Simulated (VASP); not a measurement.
Computed with PBE GGA, VASP's PBE PAW potentials (set 64) (plane waves; VASP).

VASP input:

**INCAR**
```
SYSTEM = FePt
PREC = Accurate
ENCUT = 480
EDIFF = 1E-7
NELM = 100
ALGO = Normal
LREAL = .FALSE.
LASPH = .TRUE.
ISMEAR = 1
SIGMA = 0.1
GGA = PE
LMAXMIX = 6
ISPIN = 2
MAGMOM = 2.9 0.3
LORBIT = 10
LWAVE = .FALSE.
LCHARG = .FALSE.
ISIF = 2
IBRION = 2
NSW = 30
EDIFFG = -0.01
```

File KPOINTS:
```
Automatic
0
G
  12 12 10
```

File POSCAR:
```
FePt
1
    2.8370589681     0.0000000000     0.0000000000
    0.0000000000     2.7279413155     0.0000000000
    0.0000000000     0.0000000000     3.7570430167
Fe Pt
1 1
Direct
  0.0000000000   0.0000000000   0.0000000000
  0.5000000000   0.5000000000   0.5000000000
```

POTCAR, in this order: Fe Pt (PBE.64 set). Program: vasp_std.

Unless said otherwise, spin-orbit coupling is left out, though it shifts the bands of the heavy elements here.

Question: What does the run give for the energy per atom (σ→0), cell moment, pressure, band gap (on the k-mesh)?

Answer: 
The energy per atom (σ→0) is -7.380 eV/atom, the cell moment is 3.41 μB and the band gap (on the k-mesh) is none (metal, semimetal or under 0.01 eV). The pressure comes out as -6.36 GPa.

**OSZICAR**
```
...
DAV:  10    -0.147608599722E+02    0.11006E-01   -0.48354E-02 26410   0.436E+00    0.785E-01
DAV:  11    -0.147596324156E+02    0.12276E-02   -0.40812E-03 25664   0.115E+00    0.284E-01
DAV:  12    -0.147596298636E+02    0.25520E-05   -0.43163E-04 22809   0.275E-01    0.677E-02
DAV:  13    -0.147596427010E+02   -0.12837E-04   -0.44275E-05 21566   0.911E-02    0.455E-02
DAV:  14    -0.147596389941E+02    0.37069E-05   -0.98371E-06 24744   0.709E-02    0.162E-02
DAV:  15    -0.147596395169E+02   -0.52273E-06   -0.20763E-06 24847   0.212E-02    0.638E-03
DAV:  16    -0.147596395047E+02    0.12169E-07   -0.71886E-07 21649   0.185E-02
   1 F= -.14759640E+02 E0= -.14759411E+02  d E =-.147596E+02  mag=     3.4132
```

The compound is FePt in the L1_0 structure. This cell was strained or had an atom moved on purpose.
